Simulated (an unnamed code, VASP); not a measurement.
## C (twisted graphene bilayer, 46.83 deg): VASP beside the unnamed code

One calculation is typed for both programs; each brings its own data sets. How far apart do they land? The cell is taken from a series of runs on this material, whose earlier steps may have relaxed, scaled, displaced or heated it; both programs get it as it stands.

Program: the unnamed code. Level of theory: plane waves, with VASP 6.6.1 beside it; PBE with D4. Results are calculated unless marked as measured.

## (1) The starting structure

The cell holds 76 atoms: 76 C. Its edges and angles: a = 10.723 Å, b = 10.723 Å, c = 15.530 Å, α = 90.0°, β = 90.0°, γ = 120.0°. It derives from C (graphene). As first built, before any earlier steps moved the atoms or strained the cell (in the runner's words): graphene (a = 2.46 A) under graphene (a = 2.46 A), bilayer, commensurate cell of 19 unit cells a layer, twist 46.83 deg; facing atoms 3.53 A apart;; minimised with a classical potential. Vacuum lies along c.

## (2) VASP: single point, PBE with D4, pair 1

With cell and atoms fixed, the geometry can't cause a difference; cores, projectors, grids and the points listed under the comparison can.

Lines of VASP's logs that name or quote its potential files are left out.

Contents of INCAR:

```
SYSTEM = C
PREC = Accurate
ENCUT = 520
EDIFF = 1E-06
NELM = 120
ISMEAR = 0
SIGMA = 0.05
LREAL = Auto
ALGO = Normal
GGA = PE
IVDW = 13
NBANDS = 208
LORBIT = 11
LWAVE = .FALSE.
LCHARG = .FALSE.
ISIF = 2
LASPH = .TRUE.
GGA_COMPAT = .FALSE.
KPAR = 2
```

Contents of POSCAR:

```
C
1.0
   10.7229000000      0.0000000000      0.0000000000
   -5.3614500000      9.2863000000      0.0000000000
    0.0000000000      0.0000000000     15.5300000000
C
76
Direct
    0.1754500000      0.7719400000      0.3905400000
    0.1929833333      0.6491266667      0.3906200000
    0.2807033333      0.0350966667      0.3905000000
    0.2982500000      0.9122900000      0.3905600000
    0.1228000000      0.1403500000      0.3904100000
    0.1403500000      0.0175500000      0.3904100000
    0.2280600000      0.4035100000      0.3905400000
    0.2456066667      0.2807033333      0.3905000000
    0.3333333333      0.6666666667      0.3905900000
    0.3508733333      0.5438566667      0.3906200000
    0.4385966667      0.9298233333      0.3905800000
    0.4561433333      0.8070166667      0.3906200000
    0.3859600000      0.2982500000      0.3905600000
    0.4035100000      0.1754500000      0.3905400000
    0.4912266667      0.5614033333      0.3905800000
    0.5087733333      0.4385966667      0.3905800000
    0.5964900000      0.8245500000      0.3905400000
    0.6140400000      0.7017500000      0.3905600000
    0.7017500000      0.0877100000      0.3905600000
    0.7192966667      0.9649033333      0.3905000000
    0.5438566667      0.1929833333      0.3906200000
    0.5614033333      0.0701766667      0.3905800000
    0.6491266667      0.4561433333      0.3906200000
    0.6666666667      0.3333333333      0.3905900000
    0.7543933333      0.7192966667      0.3905000000
    0.7719400000      0.5964900000      0.3905400000
    0.8596500000      0.9824500000      0.3904100000
    0.8772000000      0.8596500000      0.3904100000
    0.8070166667      0.3508733333      0.3906200000
    0.8245500000      0.2280600000      0.3905400000
    0.9122900000      0.6140400000      0.3905600000
    0.9298233333      0.4912266667      0.3905800000
    0.0175500000      0.8772000000      0.3904100000
    0.0350966667      0.7543933333      0.3905000000
    0.9649033333      0.2456066667      0.3905000000
    0.9824500000      0.1228000000      0.3904100000
    0.0701766667      0.5087733333      0.3905800000
    0.0877100000      0.3859600000      0.3905600000
    0.7543933333      0.0350966667      0.6288200000
    0.7719400000      0.1754500000      0.6287800000
    0.8070166667      0.4561433333      0.6287000000
    0.8245500000      0.5964900000      0.6287800000
    0.6491266667      0.1929833333      0.6287000000
    0.6666666667      0.3333333333      0.6287300000
    0.4912266667      0.9298233333      0.6287400000
    0.5087733333      0.0701766667      0.6287400000
    0.7017500000      0.6140400000      0.6287600000
    0.7192966667      0.7543933333      0.6288200000
    0.5438566667      0.3508733333      0.6287000000
    0.5614033333      0.4912266667      0.6287400000
    0.3859600000      0.0877100000      0.6287600000
    0.4035100000      0.2280600000      0.6287800000
    0.5964900000      0.7719400000      0.6287800000
    0.6140400000      0.9122900000      0.6287600000
    0.4385966667      0.5087733333      0.6287400000
    0.4561433333      0.6491266667      0.6287000000
    0.2807033333      0.2456066667      0.6288200000
    0.2982500000      0.3859600000      0.6287600000
    0.1228000000      0.9824500000      0.6289100000
    0.1403500000      0.1228000000      0.6289100000
    0.3333333333      0.6666666667      0.6287300000
    0.3508733333      0.8070166667      0.6287000000
    0.1754500000      0.4035100000      0.6287800000
    0.1929833333      0.5438566667      0.6287000000
    0.0175500000      0.1403500000      0.6289100000
    0.0350966667      0.2807033333      0.6288200000
    0.8596500000      0.8772000000      0.6289100000
    0.8772000000      0.0175500000      0.6289100000
    0.2280600000      0.8245500000      0.6287800000
    0.2456066667      0.9649033333      0.6288200000
    0.0701766667      0.5614033333      0.6287400000
    0.0877100000      0.7017500000      0.6287600000
    0.9122900000      0.2982500000      0.6287600000
    0.9298233333      0.4385966667      0.6287400000
    0.9649033333      0.7192966667      0.6288200000
    0.9824500000      0.8596500000      0.6289100000
```

Contents of KPOINTS:

```
Automatic mesh
0
Gamma
3 3 1
0 0 0
```

PAW data sets: C (PBE family, release 64).

Run with:

```
$ mpirun -np 8 vasp_std
```

What it wrote:

```text
[banner, memory and clock lines left out]
running    8 mpi-ranks, on    1 nodes
[...]
|                                                                             |
|           W    W    AA    RRRRR   N    N  II  N    N   GGGG   !!!           |
|           W    W   A  A   R    R  NN   N  II  NN   N  G    G  !!!           |
|           W    W  A    A  R    R  N N  N  II  N N  N  G       !!!           |
|           W WW W  AAAAAA  RRRRR   N  N N  II  N  N N  G  GGG   !            |
|           WW  WW  A    A  R   R   N   NN  II  N   NN  G    G                |
|           W    W  A    A  R    R  N    N  II  N    N   GGGG   !!!           |
|                                                                             |
|     For optimal performance we recommend to set                             |
|       NCORE = 2 up to number-of-cores-per-socket                            |
|     NCORE specifies how many cores store one orbital (NPAR=cpu/NCORE).      |
|     This setting can greatly improve the performance of VASP for DFT.       |
|     The default, NCORE=1 might be grossly inefficient on modern             |
|     multi-core architectures or massively parallel machines. Do your        |
|     Unfortunately you need to use the default for GW and RPA                |
|     calculations (for HF NCORE is supported but not extensively tested      |
|     yet).                                                                   |
|                                                                             |

 LDA part: xc-table for (Slater+PW92), standard interpolation
 POSCAR, INCAR and KPOINTS ok, starting setup
[...]
entering main loop
       N       E                     dE             d eps       ncg     rms          rms(c)
DAV:   1     0.229129845744E+04    0.22913E+04   -0.13386E+05  1264   0.123E+03
DAV:   2    -0.418999996096E+03   -0.27103E+04   -0.25774E+04  1768   0.300E+02
DAV:   3    -0.739113176481E+03   -0.32011E+03   -0.31752E+03  1488   0.103E+02
DAV:   4    -0.748825270084E+03   -0.97121E+01   -0.96797E+01  1616   0.210E+01
[...]
DAV:  18    -0.700799508185E+03   -0.20017E-04   -0.10129E-06  1000   0.153E-03    0.446E-04
DAV:  19    -0.700799511581E+03   -0.33969E-05   -0.21000E-07   856   0.727E-04    0.274E-04
DAV:  20    -0.700799511774E+03   -0.19224E-06   -0.35722E-08   976   0.382E-04
   1 F= -.71081538E+03 E0= -.71080284E+03  d E =-.250751E-01
```

OUTCAR, selected parts (step 2):

```text
  FREE ENERGIE OF THE ION-ELECTRON SYSTEM (eV)
  ---------------------------------------------------
  free  energy   TOTEN  =      -710.8153797818 eV

  energy  without entropy=     -710.7903046898  energy(sigma->0) =     -710.80284224

[... 1 further part left out ...]
```

Dispersion corrections of this kind ignore metallic screening and tend to overbind metals.

## (3) the unnamed code: single point, PBE with D4, pair 1

The unnamed code runs on its default PAW (the set named soft_2) files.

The same cell, functional, mesh and smearing now go to the unnamed code, which takes its cutoff from its data sets.

Contents of input.yaml:

```yaml
crystal:
  lattice:
    - [10.7229, 0.0, 0.0]
    - [-5.36145, 9.2863, 0.0]
    - [0.0, 0.0, 15.53]
  atoms:
    - { symbol: C, position: [0.17545, 0.77194, 0.39054] }
    - { symbol: C, position: [0.19298, 0.64913, 0.39062] }
    - { symbol: C, position: [0.2807, 0.0351, 0.3905] }
    - { symbol: C, position: [0.29825, 0.91229, 0.39056] }
    - { symbol: C, position: [0.1228, 0.14035, 0.39041] }
    - { symbol: C, position: [0.14035, 0.01755, 0.39041] }
    - { symbol: C, position: [0.22806, 0.40351, 0.39054] }
    - { symbol: C, position: [0.24561, 0.2807, 0.3905] }
    - { symbol: C, position: [0.33333, 0.66667, 0.39059] }
    - { symbol: C, position: [0.35087, 0.54386, 0.39062] }
    - { symbol: C, position: [0.4386, 0.92982, 0.39058] }
    - { symbol: C, position: [0.45614, 0.80702, 0.39062] }
    - { symbol: C, position: [0.38596, 0.29825, 0.39056] }
    - { symbol: C, position: [0.40351, 0.17545, 0.39054] }
    - { symbol: C, position: [0.49123, 0.5614, 0.39058] }
    - { symbol: C, position: [0.50877, 0.4386, 0.39058] }
    - { symbol: C, position: [0.59649, 0.82455, 0.39054] }
    - { symbol: C, position: [0.61404, 0.70175, 0.39056] }
    - { symbol: C, position: [0.70175, 0.08771, 0.39056] }
    - { symbol: C, position: [0.7193, 0.9649, 0.3905] }
    - { symbol: C, position: [0.54386, 0.19298, 0.39062] }
    - { symbol: C, position: [0.5614, 0.07018, 0.39058] }
    - { symbol: C, position: [0.64913, 0.45614, 0.39062] }
    - { symbol: C, position: [0.66667, 0.33333, 0.39059] }
    - { symbol: C, position: [0.75439, 0.7193, 0.3905] }
    - { symbol: C, position: [0.77194, 0.59649, 0.39054] }
    - { symbol: C, position: [0.85965, 0.98245, 0.39041] }
    - { symbol: C, position: [0.8772, 0.85965, 0.39041] }
    - { symbol: C, position: [0.80702, 0.35087, 0.39062] }
    - { symbol: C, position: [0.82455, 0.22806, 0.39054] }
    - { symbol: C, position: [0.91229, 0.61404, 0.39056] }
    - { symbol: C, position: [0.92982, 0.49123, 0.39058] }
    - { symbol: C, position: [0.01755, 0.8772, 0.39041] }
    - { symbol: C, position: [0.0351, 0.75439, 0.3905] }
    - { symbol: C, position: [0.9649, 0.24561, 0.3905] }
    - { symbol: C, position: [0.98245, 0.1228, 0.39041] }
    - { symbol: C, position: [0.07018, 0.50877, 0.39058] }
    - { symbol: C, position: [0.08771, 0.38596, 0.39056] }
    - { symbol: C, position: [0.75439, 0.0351, 0.62882] }
    - { symbol: C, position: [0.77194, 0.17545, 0.62878] }
    - { symbol: C, position: [0.80702, 0.45614, 0.6287] }
    - { symbol: C, position: [0.82455, 0.59649, 0.62878] }
    - { symbol: C, position: [0.64913, 0.19298, 0.6287] }
    - { symbol: C, position: [0.66667, 0.33333, 0.62873] }
    - { symbol: C, position: [0.49123, 0.92982, 0.62874] }
    - { symbol: C, position: [0.50877, 0.07018, 0.62874] }
    - { symbol: C, position: [0.70175, 0.61404, 0.62876] }
    - { symbol: C, position: [0.7193, 0.75439, 0.62882] }
    - { symbol: C, position: [0.54386, 0.35087, 0.6287] }
    - { symbol: C, position: [0.5614, 0.49123, 0.62874] }
    - { symbol: C, position: [0.38596, 0.08771, 0.62876] }
    - { symbol: C, position: [0.40351, 0.22806, 0.62878] }
    - { symbol: C, position: [0.59649, 0.77194, 0.62878] }
    - { symbol: C, position: [0.61404, 0.91229, 0.62876] }
    - { symbol: C, position: [0.4386, 0.50877, 0.62874] }
    - { symbol: C, position: [0.45614, 0.64913, 0.6287] }
    - { symbol: C, position: [0.2807, 0.24561, 0.62882] }
    - { symbol: C, position: [0.29825, 0.38596, 0.62876] }
    - { symbol: C, position: [0.1228, 0.98245, 0.62891] }
    - { symbol: C, position: [0.14035, 0.1228, 0.62891] }
    - { symbol: C, position: [0.33333, 0.66667, 0.62873] }
    - { symbol: C, position: [0.35087, 0.80702, 0.6287] }
    - { symbol: C, position: [0.17545, 0.40351, 0.62878] }
    - { symbol: C, position: [0.19298, 0.54386, 0.6287] }
    - { symbol: C, position: [0.01755, 0.14035, 0.62891] }
    - { symbol: C, position: [0.0351, 0.2807, 0.62882] }
    - { symbol: C, position: [0.85965, 0.8772, 0.62891] }
    - { symbol: C, position: [0.8772, 0.01755, 0.62891] }
    - { symbol: C, position: [0.22806, 0.82455, 0.62878] }
    - { symbol: C, position: [0.24561, 0.9649, 0.62882] }
    - { symbol: C, position: [0.07018, 0.5614, 0.62874] }
    - { symbol: C, position: [0.08771, 0.70175, 0.62876] }
    - { symbol: C, position: [0.91229, 0.29825, 0.62876] }
    - { symbol: C, position: [0.92982, 0.4386, 0.62874] }
    - { symbol: C, position: [0.9649, 0.7193, 0.62882] }
    - { symbol: C, position: [0.98245, 0.85965, 0.62891] }
kpoints:
  mp_grid: { grid: [3, 3, 1] }
hamiltonian:
  xc: pbe
  dispersion: d4
scf:
  occupations: { method: gaussian, width: 0.05 }
output:
  forces: true
  eigenvalues: true
```

Run with:

```
$ dft run input.yaml --threads 4 --pin off --max-ram 15872MiB --backend cpu --events-out ev --progress --plain --runs-dir out
```

What it wrote:

```text
Warning: the atoms were moved onto the symmetric positions of the space group found under crystal.symmetry.tolerance 1.0e-5 (fractional; no operation is sought that the atoms, as they stand in a round, miss by more than twice it, and no atom is moved by as much as it), and the run uses the moved positions. Before a round's move an operation carried an atom to 1.07e-4 Å from where it should land, the largest such dist [...]
[...]
atom  37  C      0.00080498    -0.00431931     0.03215449
  atom  38  C     -0.00605050     0.00281624     0.02288229
  atom  39  C      0.00288407     0.00338773    -0.02420809
  atom  40  C     -0.00165928    -0.00268861    -0.03223017
  atom  41  C     -0.00358281     0.00129946    -0.02015265
  atom  42  C      0.00315804    -0.00009268    -0.03223017
  atom  43  C      0.00291678     0.00245308    -0.02015265
  atom  44  C      0.00000000     0.00000000    -0.03964359
  atom  45  C      0.00414312     0.00146252    -0.03215449
  atom  46  C     -0.00414312    -0.00146252    -0.03215449
  atom  47  C     -0.00605050    -0.00281624    -0.02288229
  atom  48  C     -0.00149183     0.00419154    -0.02420809
  atom  49  C      0.00066604    -0.00375254    -0.02015265
  atom  50  C      0.00080498     0.00431931    -0.03215449
  atom  51  C      0.00546419    -0.00383177    -0.02288229
  atom  52  C     -0.00149876     0.00278128    -0.03223017
  atom  53  C      0.00149876    -0.00278128    -0.03223017
  atom  54  C     -0.00546419     0.00383177    -0.02288229
  atom  55  C     -0.00080498    -0.00431931    -0.03215449
  atom  56  C     -0.00066604     0.00375254    -0.02015265
  atom  57  C      0.00149183    -0.00419154    -0.02420809
  atom  58  C      0.00605050     0.00281624    -0.02288229
  atom  59  C      0.00291233    -0.00201710    -0.02366572
  atom  60  C      0.00320302     0.00151360    -0.02366572
[...]
atom  69  C      0.00165928     0.00268861    -0.03223017
  atom  70  C     -0.00288407    -0.00338773    -0.02420809
  atom  71  C     -0.00333814     0.00285679    -0.03215449
  atom  72  C     -0.00058631    -0.00664801    -0.02288229
  atom  73  C      0.00058631     0.00664801    -0.02288229
  atom  74  C      0.00333814    -0.00285679    -0.03215449
  atom  75  C     -0.00437589     0.00080381    -0.02420809
  atom  76  C     -0.00029070    -0.00353070    -0.02366572
  max |Σ_I F_I| component: 1.79e-17 eV/Å
--- Band table (eV) ---
  k-point 0: bands = ["-18.9657", "-18.8985", "-17.7243", "-17.7238", "-17.7238", "-17.7228", "-17.7228", "-17.7225", "-17.6626", "-17.6621", "-17.6621", "-17.6612", "-17.6612", "-17.6609", "-15.3082", "-15.3081", "-15.3081", "-15.3074", "-15.3074", "-15.3072", "-15.2570", "-15.2569", "-15.2569", "-15.2564", "-15.2564", "-15.2562", "-14.1636", "-14.1636", "-14.1622", "-14.1622", "-14.1622", "-14.1622", "-14.1173", "- [...]
  k-point 1: bands = ["-18.8268", "-18.7602", "-18.4113", "-18.3466", "-17.9978", "-17.9977", "-17.9349", "-17.9349", "-17.1773", "-17.1773", "-17.1181", "-17.1180", "-16.7712", "-16.7137", "-16.3668", "-16.3667", "-16.3110", "-16.3110", "-15.5713", "-15.5190", "-15.1787", "-15.1779", "-15.1280", "-15.1275", "-14.7930", "-14.7921", "-14.7440", "-14.7435", "-14.0680", "-14.0679", "-14.0216", "-14.0215", "-13.4062", "- [...]
  k-point 2: bands = ["-18.5501", "-18.5501", "-18.5486", "-18.4847", "-18.4847", "-18.4834", "-17.3132", "-17.3132", "-17.3132", "-17.2534", "-17.2534", "-17.2534", "-16.1007", "-16.1005", "-16.1005", "-16.0999", "-16.0997", "-16.0997", "-16.0463", "-16.0461", "-16.0461", "-16.0452", "-16.0451", "-16.0451", "-13.8452", "-13.8452", "-13.8450", "-13.8401", "-13.8401", "-13.8400", "-13.7754", "-13.7752", "-13.7752", "- [...]
```

Run time: 48 s. Hardware: 4 threads of Arm Neoverse V1, shared host; peak memory 4.1 GiB.

## (4) Differences

Known differences besides the potentials themselves: the unnamed code takes its cutoff from its data sets, VASP runs at 520 eV. Total energies have different zeros and are not compared.

The largest component of a force difference here is 7 meV/Å. Where the cell holds vacuum, a pressure given here is an average over it and none of the material.

(Continued in part 2 of 3.)

[Lines on the potential files, build, host, timing and source positions are cut from VASP's logs without a mark.]

[Logs are printed without paths, hosts, clocks, repeated set-up lines and the standing remarks that a program may print on its own settings, such as how far it seeks lower states.]

[Hosts, paths, dates, database ids (printed as entryN), source tags and the programs' standing remarks are cut or masked in the printed files.]

[VASP runs that did not converge can be left out without a line of their own.]
